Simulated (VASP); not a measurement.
Output of a VASP run:

### OSZICAR
```
       N       E                     dE             d eps       ncg     rms          rms(c)
DAV:   1     0.691079731610E+02    0.69108E+02   -0.79904E+03   265   0.190E+03
DAV:   2    -0.597979148338E+00   -0.69706E+02   -0.67715E+02   275   0.359E+02
DAV:   3    -0.856600845767E+01   -0.79680E+01   -0.77407E+01   310   0.895E+01
DAV:   4    -0.879154651606E+01   -0.22554E+00   -0.22549E+00   290   0.160E+01
DAV:   5    -0.879660784147E+01   -0.50613E-02   -0.50613E-02   336   0.251E+00    0.329E+00
DAV:   6    -0.838047107634E+01    0.41614E+00   -0.58570E-01   315   0.436E+00    0.174E+00
DAV:   7    -0.829389043737E+01    0.86581E-01   -0.30304E-01   305   0.384E+00    0.549E-01
DAV:   8    -0.829501540150E+01   -0.11250E-02   -0.18624E-02   315   0.233E+00    0.131E-01
DAV:   9    -0.829496865429E+01    0.46747E-04   -0.12982E-03   325   0.682E-01    0.270E-02
DAV:  10    -0.829499066829E+01   -0.22014E-04   -0.74458E-05   285   0.879E-02    0.111E-02
DAV:  11    -0.829499992596E+01   -0.92577E-05   -0.18951E-05   300   0.522E-02    0.376E-03
DAV:  12    -0.829499996410E+01   -0.38141E-07   -0.20605E-06   295   0.177E-02
   1 F= -.82950000E+01 E0= -.82950000E+01  d E =-.258851E-09
```

OUTCAR:
```
------------------------ aborting loop because EDIFF is reached ----------------------------------------
  FORCE on cell =-STRESS in cart. coord.  units (eV):
  Direction    XX          YY          ZZ          XY          YZ          ZX
  --------------------------------------------------------------------------------------
  Total        0.1544299      0.1544299      0.1544299      0.0000000     -0.0000000      0.0000000
  in kB        3.7931448      3.7931448      3.7931448      0.0000000     -0.0000000      0.0000000
  external PRESSURE =       3.7931448 kB  Pullay stress =       0.0000000 kB
  volume of cell :       65.23
      direct lattice vectors                 reciprocal lattice vectors
     0.000000000  3.195000000  3.195000000    -0.156494523  0.156494523  0.156494523
     3.195000000  0.000000000  3.195000000     0.156494523 -0.156494523  0.156494523
     3.195000000  3.195000000  0.000000000     0.156494523  0.156494523 -0.156494523
  FREE ENERGIE OF THE ION-ELECTRON SYSTEM (eV)
  ---------------------------------------------------
  free  energy   TOTEN  =        -8.2949999641 eV

  energy  without entropy=       -8.2949999638  energy(sigma->0) =       -8.29499996
```
(Selected blocks of OUTCAR.)

POSCAR:
```
Mg2Ge
1
    0.0000000000     3.1950000000     3.1950000000
    3.1950000000     0.0000000000     3.1950000000
    3.1950000000     3.1950000000     0.0000000000
Mg Ge
2 1
Direct
  0.2500000000   0.2500000000   0.2500000000
  0.7500000000   0.7500000000   0.7500000000
  0.0000000000   0.0000000000   0.0000000000
```

Task: Reconstruct the remaining input files.

Result: This is not unique; one that fits is the input of the run itself, PBE GGA, plane waves, VASP's PBE PAW potentials (set 64).

### INCAR
```
! general
SYSTEM  =Mg2Ge
PREC    =Accurate
ENCUT   =400   ! plane-wave cut-off (eV)
LREAL   =.False.
LASPH   =.True.   ! aspherical one-centre terms
KSPACING=0.35
KGAMMA  =.True.

! electronic loop
EDIFF   =1E-6
NELM    =100
ALGO    =Normal   ! blocked Davidson
LMAXMIX =4   ! l cut-off of mixed one-centre charges

! smearing
ISMEAR  =0
SIGMA   =0.05

! functional
GGA     =PE   ! PBE

! ions
ISIF    =2

! output
LWAVE   =.False.
LCHARG  =.False.
```

POTCAR, in this order: Mg Ge_d (PBE.64 set). Program: vasp_std.

The compound is Mg2Ge in the antifluorite structure. The cell was not relaxed at this level. The run is one of a series of settings (KGAMMA = .TRUE., KSPACING = 0.35, KPOINTS file removed against the base run), some of them coarse on purpose.
